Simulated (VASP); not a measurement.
All values below come from PBEsol GGA, VASP's PBE PAW potentials (set 64) (plane waves; VASP 6.6.1).

VASP input:

**INCAR**
```
SYSTEM=SiC
PREC=Accurate; ENCUT=600; LREAL=.False.
LASPH=.True.
EDIFF=1E-7; NELM=100; ALGO=Normal
ISMEAR=0; SIGMA=0.05
GGA=PS
ISIF=2
LWAVE=.False.; LCHARG=.False.
```

### POSCAR
```
SiC
1
    1.5385284524    -2.7447534816     0.0000000000
    1.5385284524     2.7447534816     0.0000000000
    0.0000000000     0.0000000000     5.0519806082
Si C
2 2
Direct
  0.6666670000   0.3333330000   0.4996384767
  0.3333330000   0.6666670000   0.9996384767
  0.6666670000   0.3333330000   0.8753615233
  0.3333330000   0.6666670000   0.3753615233
```

KPOINTS:
```
Automatic mesh
0
Gamma
8 8 4
0 0 0
```

POTCAR, in this order: Si C (PBE.64 set). Program: vasp_std.

Output

### OUTCAR
```
 ion  position               nearest neighbor table
   1  0.667  0.333  0.500-   4 1.90   4 1.90   3 1.90   4 1.93   2 3.10   2 3.10   2 3.10   2 3.10
                             2 3.12   2 3.12
   2  0.333  0.667  1.000-   3 1.90   3 1.90   4 1.90   3 1.93   1 3.10   1 3.10   1 3.10   1 3.10
                             1 3.12   1 3.12
   3  0.667  0.333  0.875-   2 1.90   2 1.90   1 1.90   2 1.93
   4  0.333  0.667  0.375-   1 1.90   1 1.90   2 1.90   1 1.93
  LATTYP: Found a base centered orthorhombic cell.
 ALAT       =     3.0770569048
 B/A-ratio  =     1.7840121691
 C/A-ratio  =     1.6418222881
 Subroutine PRICEL returns:
 Original cell was already a primitive cell.
 Subroutine GETGRP returns: Found  4 space group operations
The static configuration has the point symmetry C_1h.
 The point group associated with its full space group is C_2v.
The dynamic configuration has the point symmetry C_1h.
 Subroutine INISYM returns: Found  4 space group operations
 Subroutine IBZKPT returns following result:
 Found     63 irreducible k-points:

 Following reciprocal coordinates:
            Coordinates               Weight
  0.000000  0.000000  0.000000      1.000000
  0.125000  0.000000  0.000000      4.000000
  0.250000  0.000000  0.000000      4.000000
  0.375000  0.000000  0.000000      4.000000
  0.500000  0.000000  0.000000      2.000000
  0.125000  0.125000  0.000000      2.000000
  0.250000  0.125000  0.000000      4.000000
  0.375000  0.125000  0.000000      4.000000
  0.500000  0.125000  0.000000      4.000000
 -0.375000  0.125000  0.000000      4.000000
 -0.250000  0.125000  0.000000      4.000000
 -0.125000  0.125000  0.000000      2.000000
  0.250000  0.250000  0.000000      2.000000
  0.375000  0.250000  0.000000      4.000000
  0.500000  0.250000  0.000000      4.000000
 -0.375000  0.250000  0.000000      4.000000
 -0.250000  0.250000  0.000000      2.000000
  0.375000  0.375000  0.000000      2.000000
  0.500000  0.375000  0.000000      4.000000
 -0.375000  0.375000  0.000000      2.000000
  0.500000  0.500000  0.000000      1.000000
  0.000000  0.000000  0.250000      2.000000
  0.125000  0.000000  0.250000      8.000000
  0.250000  0.000000  0.250000      8.000000
  0.375000  0.000000  0.250000      8.000000
  0.500000  0.000000  0.250000      4.000000
  0.125000  0.125000  0.250000      4.000000
  0.250000  0.125000  0.250000      8.000000
  0.375000  0.125000  0.250000      8.000000
  0.500000  0.125000  0.250000      8.000000
 -0.375000  0.125000  0.250000      8.000000
 -0.250000  0.125000  0.250000      8.000000
 -0.125000  0.125000  0.250000      4.000000
  0.250000  0.250000  0.250000      4.000000
  0.375000  0.250000  0.250000      8.000000
  0.500000  0.250000  0.250000      8.000000
 -0.375000  0.250000  0.250000      8.000000
 -0.250000  0.250000  0.250000      4.000000
  0.375000  0.375000  0.250000      4.000000
  0.500000  0.375000  0.250000      8.000000
   k-points           NKPTS =     63   k-points in BZ     NKDIM =     63   number of bands    NBANDS=     12
   number of dos      NEDOS =    301   number of ions     NIONS =      4
   total plane-waves  NPLWV =  31360
   dimension x,y,z NGX =    28 NGY =   28 NGZ =   40
   dimension x,y,z NGXF=    56 NGYF=   56 NGZF=   80
   ions per type =               2   2
   PREC   = accura    normal or accurate (medium, high low for compatibility)
   ISTART =      0    job   : 0-new  1-cont  2-samecut
   ICHARG =      2    charge: 1-file 2-atom 10-const
   ISPIN  =      1    spin polarized calculation?
   LNONCOLLINEAR =      F non collinear calculations
   LSORBIT =      F    spin-orbit coupling
...
```

File OSZICAR:
```
       N       E                     dE             d eps       ncg     rms          rms(c)
DAV:   1     0.393724843914E+02    0.39372E+02   -0.80500E+03  1512   0.133E+03
DAV:   2    -0.319544574139E+02   -0.71327E+02   -0.65582E+02  2228   0.197E+02
DAV:   3    -0.351752300403E+02   -0.32208E+01   -0.32031E+01  1976   0.422E+01
DAV:   4    -0.352136706674E+02   -0.38441E-01   -0.38400E-01  1888   0.535E+00
DAV:   5    -0.352143582078E+02   -0.68754E-03   -0.68741E-03  1940   0.690E-01    0.119E+01
DAV:   6    -0.319020583277E+02    0.33123E+01   -0.97322E+00  1836   0.196E+01    0.539E+00
DAV:   7    -0.317937314215E+02    0.10833E+00   -0.83702E-01  1936   0.602E+00    0.232E+00
DAV:   8    -0.317664912979E+02    0.27240E-01   -0.49040E-02  1740   0.162E+00    0.503E-01
DAV:   9    -0.317643232272E+02    0.21681E-02   -0.59390E-03  1868   0.564E-01    0.128E-01
DAV:  10    -0.317644409117E+02   -0.11768E-03   -0.48034E-04  1760   0.163E-01    0.519E-02
DAV:  11    -0.317644400363E+02    0.87544E-06   -0.55274E-05  1872   0.590E-02    0.112E-02
DAV:  12    -0.317644402628E+02   -0.22650E-06   -0.23341E-06  1848   0.123E-02    0.314E-03
DAV:  13    -0.317644404677E+02   -0.20488E-06   -0.27393E-07  1744   0.375E-03    0.148E-03
DAV:  14    -0.317644404817E+02   -0.14063E-07   -0.13398E-08  1068   0.103E-03
   1 F= -.31764440E+02 E0= -.31764440E+02  d E =-.303999E-17
```

File OUTCAR:
```
------------------------ aborting loop because EDIFF is reached ----------------------------------------
  FORCE on cell =-STRESS in cart. coord.  units (eV):
  Direction    XX          YY          ZZ          XY          YZ          ZX
  --------------------------------------------------------------------------------------
  Total       -0.6047661     -4.0099473     -0.3237340      0.0000000      0.0000000      0.0000000
  in kB      -22.7089734   -150.5735525    -12.1562151      0.0000000      0.0000000      0.0000000
  external PRESSURE =     -61.8129137 kB  Pullay stress =       0.0000000 kB
  volume of cell :       42.67
      direct lattice vectors                 reciprocal lattice vectors
     1.538528452 -2.744753482  0.000000000     0.324985865 -0.182165722  0.000000000
     1.538528452  2.744753482  0.000000000     0.324985865  0.182165722  0.000000000
     0.000000000  0.000000000  5.051980608     0.000000000  0.000000000  0.197942169
  FREE ENERGIE OF THE ION-ELECTRON SYSTEM (eV)
  ---------------------------------------------------
  free  energy   TOTEN  =       -31.7644404817 eV

  energy  without entropy=      -31.7644404817  energy(sigma->0) =      -31.76444048
```
(Selected blocks of OUTCAR.)

OUTCAR:
```
 val. band max:        7.9413257685   @ k =   0.0000   0.0000   0.0000

 cond. band min:      10.1828865907   @ k =   0.5000   0.0000   0.0000


 Fermi energy:         8.2207063488

 k-point     1 :       0.0000    0.0000    0.0000
  band No.  band energies     occupation
      1      -7.4856      2.00000
      2      -3.8796      2.00000
      3      -0.7094      2.00000
      4       6.3613      2.00000
      5       6.5712      2.00000
      6       7.7522      2.00000
      7       7.7955      2.00000
      8       7.9413      2.00000
      9      12.0538      0.00000
     10      13.7971      0.00000
     11      14.0127      0.00000
     12      14.3864      0.00000

 k-point     2 :       0.1250    0.0000    0.0000
  band No.  band energies     occupation
      1      -7.2192      2.00000
      2      -3.6555      2.00000
      3      -0.4668      2.00000
      4       5.1673      2.00000
      5       5.9693      2.00000
      6       6.9282      2.00000
      7       7.5934      2.00000
      8       7.6474      2.00000
      9      12.4908      0.00000
     10      13.9254      0.00000
     11      14.5506      0.00000
     12      14.6627      0.00000

 k-point     3 :       0.2500    0.0000    0.0000
  band No.  band energies     occupation
      1      -6.4371      2.00000
      2      -3.0421      2.00000
      3       0.1930      2.00000
      4       2.8195      2.00000
      5       4.9640      2.00000
      6       5.1968      2.00000
      7       6.8490      2.00000
      8       7.1952      2.00000
      9      11.4606      0.00000
     10      13.5817      0.00000
     11      14.8051      0.00000
     12      15.0339      0.00000

 k-point     4 :       0.3750    0.0000    0.0000
  band No.  band energies     occupation
      1      -5.2229      2.00000
      2      -2.4452      2.00000
      3       0.3621      2.00000
      4       1.7972      2.00000
      5       2.9600      2.00000
      6       4.5965      2.00000
...
```

The compound is SiC in the wurtzite structure, the rare 2H polytype. This cell was strained or had an atom moved on purpose.
